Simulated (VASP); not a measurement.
# GdN (Pm-3m) in VASP: single point with PBE

Aim: the single point of GdN with PBE.

Program: VASP 6.6.1. These are calculated values, not measurements. Logs are shortened: lines on timing, memory, paths and dates and some standing lists are left out, and cuts for length are marked.

**1. The structure**

It takes space group Pm-3m (No. 221, cubic). Conventional cell: a = 2.974 Å, b = 2.974 Å, c = 2.974 Å, α = 90.00°, β = 90.00°, γ = 90.00°. Gd (site symmetry m-3m) is surrounded by 8 N at 2.58 Å. N (site symmetry m-3m) is surrounded by 8 Gd at 2.58 Å.

The cell comes from a database or a generator and needn't be the stable form of this composition.

**2. Single point, PBE, collinear spin, typed start**

File INCAR:

```
SYSTEM = GdN
PREC = Accurate
ENCUT = 520
EDIFF = 1E-6
ISMEAR = 0
SIGMA = 0.05
LREAL = .FALSE.
LASPH = .TRUE.
NELM = 150
ALGO = Normal
ISIF = 2
LWAVE = .FALSE.
LCHARG = .FALSE.
ISPIN = 2
MAGMOM = 7 0
LORBIT = 11
LMAXMIX = 6
GGA = PE
NBANDS = 22
```

File KPOINTS:

```
regular mesh
0
G
  6 6 6
  0 0 0
```

File POSCAR:

```
GdN
1.0
    2.9738596452      0.0000000000      0.0000000000
    0.0000000000      2.9738596452      0.0000000000
    0.0000000000      0.0000000000      2.9738596452
Gd N
1 1
Direct
    0.0000000000      0.0000000000      0.0000000000
    0.5000000000      0.5000000000      0.5000000000
```

Potentials or basis: VASP PAW PBE potentials, release 64 (Gd, N).

On the command line:

```console
> cat potpaw_PBE.64/Gd/POTCAR potpaw_PBE.64/N/POTCAR > POTCAR
> mpirun -np 1 vasp_std > vasp.out
```

OUTCAR:

```text
SYSTEM = GdN
   PREC = Accurate
   ENCUT = 520
   EDIFF = 1E-6
   ISMEAR = 0
   LREAL = .FALSE.
   LASPH = .TRUE.
   NELM = 150
   ISIF = 2
   ISPIN = 2
   LORBIT = 11
   GGA = PE

 ion  position               nearest neighbor table
   1  0.000  0.000  0.000-   2 2.58   2 2.58   2 2.58   2 2.58   2 2.58   2 2.58   2 2.58   2 2.58

   2  0.500  0.500  0.500-   1 2.58   1 2.58   1 2.58   1 2.58   1 2.58   1 2.58   1 2.58   1 2.58

  LATTYP: Found a simple cubic cell.
 ALAT       =     2.9738596452

  Lattice vectors:

 A1 = (   2.9738596452,   0.0000000000,   0.0000000000)
 A2 = (   0.0000000000,   2.9738596452,   0.0000000000)
 A3 = (   0.0000000000,   0.0000000000,   2.9738596452)

Analysis of symmetry for initial positions (statically):
=====================================================================
 Subroutine PRICEL returns:
 Original cell was already a primitive cell.

 Routine SETGRP: Setting up the symmetry group for a
 simple cubic supercell.

 Subroutine GETGRP returns: Found 48 space group operations
[... 9 lines left out ...]

 Routine SETGRP: Setting up the symmetry group for a
 simple cubic supercell.

 Subroutine GETGRP returns: Found 48 space group operations
 (whereof 48 operations were pure point group operations)
 out of a pool of 48 trial point group operations.

The dynamic configuration has the point symmetry O_h .

Analysis of structural, dynamic, and magnetic symmetry:
=====================================================================
 Subroutine PRICEL returns:
 Original cell was already a primitive cell.

 Routine SETGRP: Setting up the symmetry group for a
 simple cubic supercell.

 Subroutine GETGRP returns: Found 48 space group operations
 (whereof 48 operations were pure point group operations)
 out of a pool of 48 trial point group operations.

The overall configuration has the point symmetry O_h .

 Subroutine INISYM returns: Found 48 space group operations
[... 5 lines left out ...]
                                     Primitive cell

  volume of cell :      26.3003

  direct lattice vectors                    reciprocal lattice vectors
     2.973859645  0.000000000  0.000000000     0.336263348  0.000000000  0.000000000
     0.000000000  2.973859645  0.000000000     0.000000000  0.336263348  0.000000000
     0.000000000  0.000000000  2.973859645     0.000000000  0.000000000  0.336263348

  length of vectors
     2.973859645  2.973859645  2.973859645     0.336263348  0.336263348  0.336263348

  position of ions in fractional coordinates (direct lattice)
     0.000000000  0.000000000  0.000000000
     0.500000000  0.500000000  0.500000000

  ion indices of the primitive-cell ions
   primitive index   ion index
                 1           1
                 2           2

----------------------------------------------------------------------------------------

 KPOINTS: regular mesh

Automatic generation of k-mesh.
 Grid dimensions read from file:
 generate k-points for:    6    6    6

 Generating k-lattice:

  Cartesian coordinates                     Fractional coordinates (reciprocal lattice)
     0.056043891  0.000000000  0.000000000     0.166666667  0.000000000  0.000000000
     0.000000000  0.056043891  0.000000000     0.000000000  0.166666667  0.000000000
     0.000000000  0.000000000  0.056043891     0.000000000  0.000000000  0.166666667

  Length of vectors
     0.056043891  0.056043891  0.056043891

  Shift w.r.t. Gamma in fractional coordinates (k-lattice)
     0.000000000  0.000000000  0.000000000

 Subroutine IBZKPT returns following result:
 ===========================================

 Found     20 irreducible k-points:

 Following reciprocal coordinates:
            Coordinates               Weight
  0.000000  0.000000  0.000000      1.000000
  0.166667  0.000000  0.000000      6.000000
  0.333333  0.000000  0.000000      6.000000
  0.500000  0.000000  0.000000      3.000000
  0.166667  0.166667  0.000000     12.000000
  0.333333  0.166667  0.000000     24.000000
[... 12 lines left out ...]
  0.500000  0.500000  0.333333      6.000000
  0.500000  0.500000  0.500000      1.000000
   k-points           NKPTS =     20   k-points in BZ     NKDIM =     20   number of bands    NBANDS=     22
   number of dos      NEDOS =    301   number of ions     NIONS =      2
   total plane-waves  NPLWV =  13824
   dimension x,y,z NGX =    24 NGY =   24 NGZ =   24
   dimension x,y,z NGXF=    48 NGYF=   48 NGZF=   48
   ions per type =               1   1
   NGX,Y,Z   is equivalent  to a cutoff of  13.42, 13.42, 13.42 a.u.
   NGXF,Y,Z  is equivalent  to a cutoff of  26.83, 26.83, 26.83 a.u.
 SYSTEM =  GdN
   PREC   = accura    normal or accurate (medium, high low for compatibility)
   ISTART =      0    job   : 0-new  1-cont  2-samecut
   ICHARG =      2    charge: 1-file 2-atom 10-const
   ISPIN  =      2    spin polarized calculation?
   LNONCOLLINEAR =      F non collinear calculations
   LSORBIT =      F    spin-orbit coupling
   LASPH  =      T    aspherical Exc in radial PAW
   ENCUT  =  520.0 eV  38.22 Ry    6.18 a.u.   5.53  5.53  5.53*2*pi/ulx,y,z
   NELM   =    150;   NELMIN=  2; NELMDL= -5     # of ELM steps
   EDIFF  = 0.1E-05   stopping-criterion for ELM
   LREAL  =      F    real-space projection
   EDIFFG = 0.1E-04   stopping-criterion for IOM
   NSW    =      0    number of steps for IOM
   IBRION =     -1    ionic relax: 0-MD 1-quasi-New 2-CG
   NFREE  =      0    steps in history (QN), initial steepest desc. (CG)
   ISIF   =      2    stress and relaxation
   ISYM   =      2    0-nonsym 1-usesym 2-fastsym
   POTIM  = 0.5000    time-step for ionic-motion
   TEBEG  =    0.0;   TEEND  =   0.0 temperature during run
   PSTRESS=    0.0 pullay stress
   NELECT =      23.0000    total number of electrons
   NUPDOWN=      -1.0000    fix difference up-down
   EMIN   =  10.00;   EMAX   =-10.00  energy-range for DOS
   EFERMI =   0.00;   METHOD = LEGACY
   ISMEAR =     0;   SIGMA  =   0.05  broadening in eV -4-tet -1-fermi 0-gaus
   EFERMI_NEDOS =   21; number of points for ismear=-14 and -15
   IALGO  =     38    algorithm
   IMIX   =      4    mixing-type and parameters
     AMIX     =   0.40;   BMIX     =  1.00
     AMIX_MAG =   1.60;   BMIX_MAG =  1.00
  volume/ion in A,a.u.               =      13.15        88.74
  Fermi-wavevector in a.u.,A,eV,Ry     =   1.565538  2.958438 33.346649  2.450910
  Thomas-Fermi vector in A             =   2.667999
   LORBIT       =     11    0 simple, 1 ext, 2 COOP (PROOUT), +10 PAW based schemes
   GGA     = PE    functional components
   LHFCALC =     F    Hartree Fock is set to
   AEXX    =    0.0000 exact exchange contribution
   IVDW    =     0    specifies the selected vdW correction
   LEPSILON=     F    determine dielectric tensor
   LRPA    =     F    only Hartree local field effects (RPA)
 spin polarized calculation
 Gauss-broadening in eV      SIGMA  =   0.05
  energy-cutoff  :      520.00
  volume of cell :       26.30
 maximum number of plane-waves:       739
 NGX is ok and might be reduce to    24
   NGX = 11   NGY = 11   NGZ = 11

 number of electron      22.9999995 magnetization       6.9813744

 Free energy of the ion-electron system (eV)
  ---------------------------------------------------
  ext. energy  EPLUGINS =         0.00000000
  ---------------------------------------------------
  free energy    TOTEN  =       -21.52523656 eV

  energy without entropy =      -21.52388208  energy(sigma->0) =      -21.52455932

 E-fermi :   5.4188     XC(G=0): -12.6006

 val. band max:        5.3904423372   @ k =   0.1667   0.0000   0.0000
 cond. band min:       5.4306237517   @ k =   0.5000   0.3333   0.0000
 fundamental gap:      0.0401814145
 Fermi energy:         5.4188010924

 spin component 1

 k-point     1 :       0.0000    0.0000    0.0000
  band No.  band energies     occupation
      1     -39.1286      1.00000
      2     -15.6405      1.00000
      3     -15.6405      1.00000
      4     -15.6405      1.00000
      5      -8.3340      1.00000
      6       1.6552      1.00000
[... 14 lines left out ...]
     21      13.2467      0.00000
     22      23.7222      0.00000

 k-point     2 :       0.1667    0.0000    0.0000
  band No.  band energies     occupation
      1     -39.0771      1.00000
      2     -16.2797      1.00000
      3     -15.5844      1.00000
      4     -15.5844      1.00000
      5      -7.8128      1.00000
      6       1.5362      1.00000
[... 14 lines left out ...]
     21      13.4041      0.00000
     22      20.5726      0.00000
[... 408 lines left out ...]
      6       0.7643      1.00000
[... 14 lines left out ...]
     21      18.7638      0.00000
     22      18.7638      0.00000

 k-point    20 :       0.5000    0.5000    0.5000
  band No.  band energies     occupation
      1     -38.5279      1.00000
      2     -16.9644      1.00000
      3     -16.9644      1.00000
      4     -16.9644      1.00000
      5      -6.2382      1.00000
      6       0.3016      1.00000
[... 14 lines left out ...]
     21      17.8817      0.00000
     22      17.8817      0.00000
 Fermi energy:         5.4188010924

 spin component 2

 k-point     1 :       0.0000    0.0000    0.0000
  band No.  band energies     occupation
      1     -36.0806      1.00000
      2     -13.3813      1.00000
      3     -13.3813      1.00000
      4     -13.3813      1.00000
      5      -8.2471      1.00000
      6       5.1197      1.00000
[... 14 lines left out ...]
     21      14.5035      0.00000
     22      24.1553      0.00000

 k-point     2 :       0.1667    0.0000    0.0000
  band No.  band energies     occupation
      1     -36.0191      1.00000
      2     -14.1912      1.00000
      3     -13.3125      1.00000
      4     -13.3125      1.00000
      5      -7.6236      1.00000
      6       3.6402      1.00000
[... 14 lines left out ...]
     21      14.6863      0.00000
     22      21.1813      0.00000
[... 423 lines left out ...]
     21      19.9235      0.00000
     22      19.9235      0.00000

 k-point    20 :       0.5000    0.5000    0.5000
  band No.  band energies     occupation
      1     -35.3670      1.00000
      2     -14.8496      1.00000
      3     -14.8496      1.00000
      4     -14.8496      1.00000
      5      -6.2799      1.00000
      6       0.5284      1.00000
[... 14 lines left out ...]
     21      19.1522      0.00000
     22      19.1522      0.00000

------------------------ aborting loop because EDIFF is reached ----------------------------------------

  FORCE on cell =-STRESS in cart. coord.  units (eV):
  Direction    XX          YY          ZZ          XY          YZ          ZX
  --------------------------------------------------------------------------------------
  -------------------------------------------------------------------------------------
  Total        1.6107777      1.6107777      1.6107777      0.0000000      0.0000000     -0.0000000
  in kB       98.1261562     98.1261562     98.1261562      0.0000000      0.0000000     -0.0000000
  external PRESSURE =      98.1261562 kB  Pullay stress =       0.0000000 kB

 VOLUME and BASIS-vectors are now :
 -----------------------------------------------------------------------------
  energy-cutoff  :      520.00
  volume of cell :       26.30
      direct lattice vectors                 reciprocal lattice vectors
     2.973859645  0.000000000  0.000000000     0.336263348  0.000000000  0.000000000
     0.000000000  2.973859645  0.000000000     0.000000000  0.336263348  0.000000000
     0.000000000  0.000000000  2.973859645     0.000000000  0.000000000  0.336263348

 POSITION                                       TOTAL-FORCE (eV/Angst)
 -----------------------------------------------------------------------------------
      0.00000      0.00000      0.00000         0.000000      0.000000      0.000000
      1.48693      1.48693      1.48693         0.000000      0.000000      0.000000
 -----------------------------------------------------------------------------------
    total drift:                                0.000000      0.000000     -0.000000

  FREE ENERGIE OF THE ION-ELECTRON SYSTEM (eV)
  ---------------------------------------------------
  free  energy   TOTEN  =       -21.5252365594 eV

  energy  without entropy=      -21.5238820846  energy(sigma->0) =      -21.52455932

 total charge

# of ion       s       p       d       f       tot
--------------------------------------------------
    1        2.040   5.639   0.591   7.071  15.341
    2        1.246   2.392   0.000   0.000   3.638
--------------------------------------------------
tot          3.286   8.031   0.591   7.071  18.979

 magnetization (x)

# of ion       s       p       d       f       tot
--------------------------------------------------
    1       -0.001  -0.072   0.109   6.733   6.769
    2       -0.000  -0.040   0.000   0.000  -0.040
--------------------------------------------------
tot         -0.001  -0.112   0.109   6.733   6.729
```

It took 1.9 min on 1 thread of Intel Xeon Platinum 8259CL at 2.50GHz (Skylake/Cascade Lake), shared host; peak memory 0.17 GiB.

What came out:

| Quantity | Value |
| --- | --- |
| Free energy | -21.5252 eV |
| Pressure | 9.8 GPa |
| Band gap on the k mesh | none (metal or under the smearing width) |
| Net moment | 6.98 μB per cell |
| Site moments | Gd +6.77; N -0.04 μB |
| Valence electrons inside the program's atomic spheres | Gd 15.34; N 3.64 |

Caveat: spin-orbit coupling is left out, which moves the levels of the heavy elements; a cell with one magnetic atom can't hold antiferromagnetic order, which such compounds often take; without U or exact exchange the f levels are misplaced, which can shift volumes. With open d or f shells a metallic result of PBE can be an artefact of self-interaction; +U or a hybrid may open a gap.
